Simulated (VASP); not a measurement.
# ErSb (F-43m) in VASP: notebook

The runs below take ErSb through single point, with PBEsol.

All numbers are computed with VASP 6.6.1; they aren't measurements. Logs are shortened: lines on timing, memory, paths and dates and some standing lists are left out, and cuts for length are marked.

## (1) The cell of the first run

It takes space group F-43m (No. 216, cubic). The conventional cell has a = 6.894 Å, b = 6.894 Å, c = 6.894 Å, α = 90.00°, β = 90.00°, γ = 90.00°. Er (site symmetry -43m) has 4 Sb at 2.99 Å within 3.9 Å. Sb (site symmetry -43m) has 4 Er at 2.99 Å within 3.9 Å.

## (2) Single point, PBEsol, collinear spin, ferromagnetic start

The input, INCAR:

```
  ALGO = Normal
  EDIFF = 1E-6
  ENCUT = 520
  GGA = PS
  ISIF = 2
  ISMEAR = 0
  ISPIN = 2
  LASPH = T
  LCHARG = F
  LMAXMIX = 6
  LORBIT = 11
  LREAL = F
  LWAVE = F
  MAGMOM = 2.93 0
  NBANDS = 24
  NELM = 150
  PREC = Accurate
  SIGMA = 0.05
```

The input, KPOINTS:

```
k-points
0
Gamma
  8 8 8
```

The input, POSCAR:

```
ErSb
1.0
    0.0000000000      3.4468729229      3.4468729229
    3.4468729229      0.0000000000      3.4468729229
    3.4468729229      3.4468729229      0.0000000000
Er Sb
1 1
Direct
    0.0000000000      0.0000000000      0.0000000000
    0.2500000000      0.2500000000      0.2500000000
```

Potentials or basis: VASP PAW PBE potentials, release 64 (Er, Sb).

Launch:

```bash
cat potpaw_PBE.64/Er/POTCAR potpaw_PBE.64/Sb/POTCAR > POTCAR
mpirun -np 1 vasp_std > vasp.out
```

OUTCAR:

```text
EDIFF = 1E-6
   ENCUT = 520
   GGA = PS
   ISIF = 2
   ISMEAR = 0
   ISPIN = 2
   LASPH = T
   LORBIT = 11
   LREAL = F
   NELM = 150
   PREC = Accurate

 ion  position               nearest neighbor table
   1  0.000  0.000  0.000-   2 2.99   2 2.99   2 2.99   2 2.99
   2  0.250  0.250  0.250-   1 2.99   1 2.99   1 2.99   1 2.99

  LATTYP: Found a face centered cubic cell.
 ALAT       =     6.8937458458

  Lattice vectors:

 A1 = (   0.0000000000,   3.4468729229,   3.4468729229)
 A2 = (   3.4468729229,   0.0000000000,   3.4468729229)
 A3 = (   3.4468729229,   3.4468729229,   0.0000000000)

Analysis of symmetry for initial positions (statically):
=====================================================================
 Subroutine PRICEL returns:
 Original cell was already a primitive cell.

 Routine SETGRP: Setting up the symmetry group for a
 face centered cubic supercell.

 Subroutine GETGRP returns: Found 24 space group operations
 (whereof 24 operations were pure point group operations)
 out of a pool of 48 trial point group operations.

The static configuration has the point symmetry T_d .

Analysis of symmetry for dynamics (positions and initial velocities):
=====================================================================
 Subroutine PRICEL returns:
 Original cell was already a primitive cell.

 Routine SETGRP: Setting up the symmetry group for a
 face centered cubic supercell.

 Subroutine GETGRP returns: Found 24 space group operations
 (whereof 24 operations were pure point group operations)
 out of a pool of 48 trial point group operations.

The dynamic configuration has the point symmetry T_d .

Analysis of structural, dynamic, and magnetic symmetry:
=====================================================================
 Subroutine PRICEL returns:
 Original cell was already a primitive cell.

 Routine SETGRP: Setting up the symmetry group for a
 face centered cubic supercell.

 Subroutine GETGRP returns: Found 24 space group operations
 (whereof 24 operations were pure point group operations)
 out of a pool of 48 trial point group operations.

The overall configuration has the point symmetry T_d .

 Subroutine INISYM returns: Found 24 space group operations
 (whereof 24 operations are pure point group operations),
 and found     1 'primitive' translations

----------------------------------------------------------------------------------------

                                     Primitive cell

  volume of cell :      81.9041

  direct lattice vectors                    reciprocal lattice vectors
     0.000000000  3.446872923  3.446872923    -0.145059018  0.145059018  0.145059018
     3.446872923  0.000000000  3.446872923     0.145059018 -0.145059018  0.145059018
     3.446872923  3.446872923  0.000000000     0.145059018  0.145059018 -0.145059018

  length of vectors
     4.874614435  4.874614435  4.874614435     0.251249589  0.251249589  0.251249589

  position of ions in fractional coordinates (direct lattice)
     0.000000000  0.000000000  0.000000000
     0.250000000  0.250000000  0.250000000

  ion indices of the primitive-cell ions
   primitive index   ion index
                 1           1
                 2           2

----------------------------------------------------------------------------------------

 KPOINTS: k-points

Automatic generation of k-mesh.
 Grid dimensions read from file:
 generate k-points for:    8    8    8

 Generating k-lattice:

  Cartesian coordinates                     Fractional coordinates (reciprocal lattice)
    -0.018132377  0.018132377  0.018132377     0.125000000  0.000000000  0.000000000
     0.018132377 -0.018132377  0.018132377     0.000000000  0.125000000  0.000000000
     0.018132377  0.018132377 -0.018132377     0.000000000  0.000000000  0.125000000

  Length of vectors
     0.031406199  0.031406199  0.031406199

  Shift w.r.t. Gamma in fractional coordinates (k-lattice)
     0.000000000  0.000000000  0.000000000

 Subroutine IBZKPT returns following result:
 ===========================================

 Found     29 irreducible k-points:

 Following reciprocal coordinates:
            Coordinates               Weight
  0.000000  0.000000  0.000000      1.000000
  0.125000  0.000000  0.000000      8.000000
  0.250000  0.000000  0.000000      8.000000
  0.375000  0.000000  0.000000      8.000000
  0.500000  0.000000  0.000000      4.000000
  0.125000  0.125000  0.000000      6.000000
[... 16 lines left out ...]
  0.500000  0.250000  0.125000     48.000000
 -0.375000  0.250000  0.125000     24.000000
 [... further k-points ...]
   k-points           NKPTS =     29   k-points in BZ     NKDIM =     29   number of bands    NBANDS=     24
   number of dos      NEDOS =    301   number of ions     NIONS =      2
   total plane-waves  NPLWV =  46656
   dimension x,y,z NGX =    36 NGY =   36 NGZ =   36
   dimension x,y,z NGXF=    72 NGYF=   72 NGZF=   72
   ions per type =               1   1
   NGX,Y,Z   is equivalent  to a cutoff of  12.28, 12.28, 12.28 a.u.
   NGXF,Y,Z  is equivalent  to a cutoff of  24.56, 24.56, 24.56 a.u.
 SYSTEM =  unknown system
   PREC   = accura    normal or accurate (medium, high low for compatibility)
   ISTART =      0    job   : 0-new  1-cont  2-samecut
   ICHARG =      2    charge: 1-file 2-atom 10-const
   ISPIN  =      2    spin polarized calculation?
   LNONCOLLINEAR =      F non collinear calculations
   LSORBIT =      F    spin-orbit coupling
   LASPH  =      T    aspherical Exc in radial PAW
   ENCUT  =  520.0 eV  38.22 Ry    6.18 a.u.   9.06  9.06  9.06*2*pi/ulx,y,z
   NELM   =    150;   NELMIN=  2; NELMDL= -5     # of ELM steps
   EDIFF  = 0.1E-05   stopping-criterion for ELM
   LREAL  =      F    real-space projection
   EDIFFG = 0.1E-04   stopping-criterion for IOM
   NSW    =      0    number of steps for IOM
   IBRION =     -1    ionic relax: 0-MD 1-quasi-New 2-CG
   NFREE  =      0    steps in history (QN), initial steepest desc. (CG)
   ISIF   =      2    stress and relaxation
   ISYM   =      2    0-nonsym 1-usesym 2-fastsym
   POTIM  = 0.5000    time-step for ionic-motion
   TEBEG  =    0.0;   TEEND  =   0.0 temperature during run
   PSTRESS=    0.0 pullay stress
   NELECT =      27.0000    total number of electrons
   NUPDOWN=      -1.0000    fix difference up-down
   EMIN   =  10.00;   EMAX   =-10.00  energy-range for DOS
   EFERMI =   0.00;   METHOD = LEGACY
   ISMEAR =     0;   SIGMA  =   0.05  broadening in eV -4-tet -1-fermi 0-gaus
   EFERMI_NEDOS =   21; number of points for ismear=-14 and -15
   IALGO  =     38    algorithm
   IMIX   =      4    mixing-type and parameters
     AMIX     =   0.40;   BMIX     =  1.00
     AMIX_MAG =   1.60;   BMIX_MAG =  1.00
  volume/ion in A,a.u.               =      40.95       276.36
  Fermi-wavevector in a.u.,A,eV,Ry     =   1.130909  2.137107 17.401227  1.278954
  Thomas-Fermi vector in A             =   2.267606
   LORBIT       =     11    0 simple, 1 ext, 2 COOP (PROOUT), +10 PAW based schemes
   GGA     = PS    functional components
   LHFCALC =     F    Hartree Fock is set to
   AEXX    =    0.0000 exact exchange contribution
   IVDW    =     0    specifies the selected vdW correction
   LEPSILON=     F    determine dielectric tensor
   LRPA    =     F    only Hartree local field effects (RPA)
 spin polarized calculation
 Gauss-broadening in eV      SIGMA  =   0.05
  energy-cutoff  :      520.00
  volume of cell :       81.90
 maximum number of plane-waves:      2229
   NGX = 19   NGY = 19   NGZ = 19

 number of electron      27.0000020 magnetization       2.9989748

 Free energy of the ion-electron system (eV)
  ---------------------------------------------------
  ext. energy  EPLUGINS =         0.00000000
  ---------------------------------------------------
  free energy    TOTEN  =       -10.64836621 eV

  energy without entropy =      -10.64833320  energy(sigma->0) =      -10.64834971

 E-fermi :   1.3615     XC(G=0):  -8.4283

 val. band max:        1.2570044807   @ k =   0.5000   0.5000   0.0000
 cond. band min:       1.4822398824   @ k =   0.5000   0.5000   0.0000
 fundamental gap:      0.2252354016
 Fermi energy:         1.3615144194

 spin component 1

 k-point     1 :       0.0000    0.0000    0.0000
  band No.  band energies     occupation
      1     -47.9818      1.00000
      2     -21.9732      1.00000
      3     -21.9732      1.00000
      4     -21.9732      1.00000
      5      -6.9599      1.00000
      6      -1.4405      1.00000
[... 16 lines left out ...]
     23       8.8072      0.00000
     24       8.8072      0.00000
[... 598 lines left out ...]
      2     -22.0024      1.00000
      3     -21.9848      1.00000
      4     -21.9802      1.00000
      5      -6.2339      1.00000
      6      -1.4697      1.00000
[... 16 lines left out ...]
     23       9.9672      0.00000
     24      11.0771      0.00000

 [... further k-points ...]

 spin component 2

 k-point     1 :       0.0000    0.0000    0.0000
  band No.  band energies     occupation
      1     -46.8152      1.00000
      2     -21.1364      1.00000
      3     -21.1364      1.00000
      4     -21.1364      1.00000
      5      -6.7699      1.00000
      6       0.4952      1.00000
[... 16 lines left out ...]
     23       9.0952      0.00000
     24       9.0952      0.00000
[... 598 lines left out ...]
      2     -21.1696      1.00000
      3     -21.1496      1.00000
      4     -21.1443      1.00000
      5      -6.0335      1.00000
      6      -0.2779      1.00000
[... 16 lines left out ...]
     23      10.2521      0.00000
     24      11.2870      0.00000

 [... further k-points ...]

------------------------ aborting loop because EDIFF is reached ----------------------------------------

  FORCE on cell =-STRESS in cart. coord.  units (eV):
  Direction    XX          YY          ZZ          XY          YZ          ZX
  --------------------------------------------------------------------------------------
  -------------------------------------------------------------------------------------
  Total        0.0670971      0.0670971      0.0670971     -0.0000000      0.0000000      0.0000000
  in kB        1.3125272      1.3125272      1.3125272     -0.0000000      0.0000000      0.0000000
  external PRESSURE =       1.3125272 kB  Pullay stress =       0.0000000 kB

 VOLUME and BASIS-vectors are now :
 -----------------------------------------------------------------------------
  energy-cutoff  :      520.00
  volume of cell :       81.90
      direct lattice vectors                 reciprocal lattice vectors
     0.000000000  3.446872923  3.446872923    -0.145059018  0.145059018  0.145059018
     3.446872923  0.000000000  3.446872923     0.145059018 -0.145059018  0.145059018
     3.446872923  3.446872923  0.000000000     0.145059018  0.145059018 -0.145059018

 POSITION                                       TOTAL-FORCE (eV/Angst)
 -----------------------------------------------------------------------------------
      0.00000      0.00000      0.00000        -0.000000     -0.000000     -0.000000
      1.72344      1.72344      1.72344         0.000000      0.000000      0.000000
 -----------------------------------------------------------------------------------
    total drift:                                0.000000      0.000000      0.000000

  FREE ENERGIE OF THE ION-ELECTRON SYSTEM (eV)
  ---------------------------------------------------
  free  energy   TOTEN  =       -10.6483662066 eV

  energy  without entropy=      -10.6483332038  energy(sigma->0) =      -10.64834971

 total charge

# of ion       s       p       d       f       tot
--------------------------------------------------
    1        2.096   5.766   0.385  11.285  19.532
    2        1.133   1.433   0.005   0.000   2.571
--------------------------------------------------
tot          3.229   7.199   0.390  11.285  22.103

 magnetization (x)

# of ion       s       p       d       f       tot
--------------------------------------------------
    1        0.004  -0.010   0.058   2.571   2.623
    2       -0.001   0.122   0.001   0.000   0.121
--------------------------------------------------
tot          0.002   0.112   0.058   2.571   2.744
```

Run time: 2.4 min. Hardware: 1 thread of Intel Xeon 6975P-C (Granite Rapids), shared host; peak memory 0.31 GiB.

What came out:

* Free energy: -10.6484 eV
* Pressure: 0.1 GPa
* Band gap on the k mesh: 0.23 eV, direct
* Net moment: 3.00 μB per cell
* Site moments: Er +2.62; Sb +0.12 μB
* Valence electrons inside the program's atomic spheres: Er 19.53; Sb 2.57

Levels at points of the mesh, in eV from the valence-band top:
Spin up:
```
           k point  band 13  band 14  band 15  band 16  band 17  band 18
(0.00, 0.00, 0.00)    -0.41    -0.41    -0.41     2.72     3.44     3.44
(0.50, 0.00, 0.00)    -1.78    -0.21    -0.21     3.09     3.68     3.68
(0.50, 0.50, 0.00)    -1.80     0.00     0.00     1.65     2.79     4.22
```
Spin down:
```tsv
k point	band 10	band 11	band 12	band 13	band 14	band 15
(0.00, 0.00, 0.00)	-0.03	-0.03	-0.03	0.25	0.25	0.25
(0.50, 0.00, 0.00)	-0.41	-0.03	-0.03	0.25	0.34	0.34
(0.50, 0.50, 0.00)	-0.38	-0.04	-0.04	0.23	0.52	0.52
```

Caveat: the magnetic or orbital state may not be the lowest; the PAW data sets were made with another functional, which shifts forces and pressure a little; spin-orbit coupling is left out, which moves the levels of the heavy elements; without U or exact exchange the f levels are misplaced, which can shift volumes. A k mesh can miss the band edges.

## (3) Single point, PBEsol, collinear spin, ferromagnetic start

This run uses another cell than the first one, of 37.73 Å³/atom, 0.921 times its volume.

The input, INCAR:

```
SYSTEM = ErSb
ALGO = Normal
EDIFF = 1E-6
ENCUT = 520
GGA = PS
ISIF = 2
ISMEAR = 0
ISPIN = 2
LASPH = .TRUE.
LCHARG = .FALSE.
LMAXMIX = 6
LORBIT = 11
LREAL = .FALSE.
LWAVE = .FALSE.
MAGMOM = 3 0
NBANDS = 24
NELM = 150
PREC = Accurate
SIGMA = 0.05
```

The input, KPOINTS:

```
k-points
0
G
  8 8 8
  0 0 0
```

The input, POSCAR:

```
ErSb
1.0
    0.0000000000      3.3539431838      3.3539431838
    3.3539431838      0.0000000000      3.3539431838
    3.3539431838      3.3539431838      0.0000000000
Er Sb
1 1
Direct
    0.0000000000      0.0000000000      0.0000000000
    0.2500000000      0.2500000000      0.2500000000
```

Potentials or basis: VASP PAW PBE potentials, release 64 (Er, Sb).

Launch:

```bash
cat potpaw_PBE.64/Er/POTCAR potpaw_PBE.64/Sb/POTCAR > POTCAR
mpirun -np 1 vasp_std > vasp.out
```

Run time: 2.3 min. Hardware: 1 thread of Intel Xeon 6975P-C (Granite Rapids), shared host; peak memory 0.29 GiB.

Results (log left out):

```
Free energy                                           : -10.5875 eV
Pressure                                              : 3.2 GPa
Band gap on the k mesh                                : 0.20 eV, direct
Net moment                                            : 3.00 μB per cell
Site moments                                          : Er +2.65; Sb +0.12 μB
Valence electrons inside the program's atomic spheres : Er 19.57; Sb 2.62
```

Levels at points of the mesh, in eV from the valence-band top:
Spin up:
```csv
k point,band 11,band 12,band 13,band 14,band 15,band 16,band 17,band 18,band 19,band 20
"(0.00, 0.00, 0.00)",-1.95,-1.95,-0.53,-0.53,-0.53,2.99,3.44,3.44,6.87,6.87
"(0.50, 0.00, 0.00)",-1.91,-1.91,-1.87,-0.30,-0.30,3.16,3.72,3.72,4.95,5.04
"(0.50, 0.50, 0.00)",-1.90,-1.88,-1.88,0.00,0.00,1.50,2.86,4.28,4.34,4.34
```
Spin down:
```tsv
k point	band 9	band 10	band 11	band 12	band 13	band 14	band 15	band 16
(0.00, 0.00, 0.00)	-0.68	-0.10	-0.10	-0.10	0.23	0.23	0.23	3.11
(0.50, 0.00, 0.00)	-0.54	-0.44	-0.10	-0.10	0.23	0.31	0.31	3.42
(0.50, 0.50, 0.00)	-0.45	-0.41	-0.10	-0.10	0.20	0.54	0.54	1.67
```

Caveat: the magnetic or orbital state may not be the lowest; the PAW data sets were made with another functional, which shifts forces and pressure a little; spin-orbit coupling is left out, which moves the levels of the heavy elements; without U or exact exchange the f levels are misplaced, which can shift volumes.
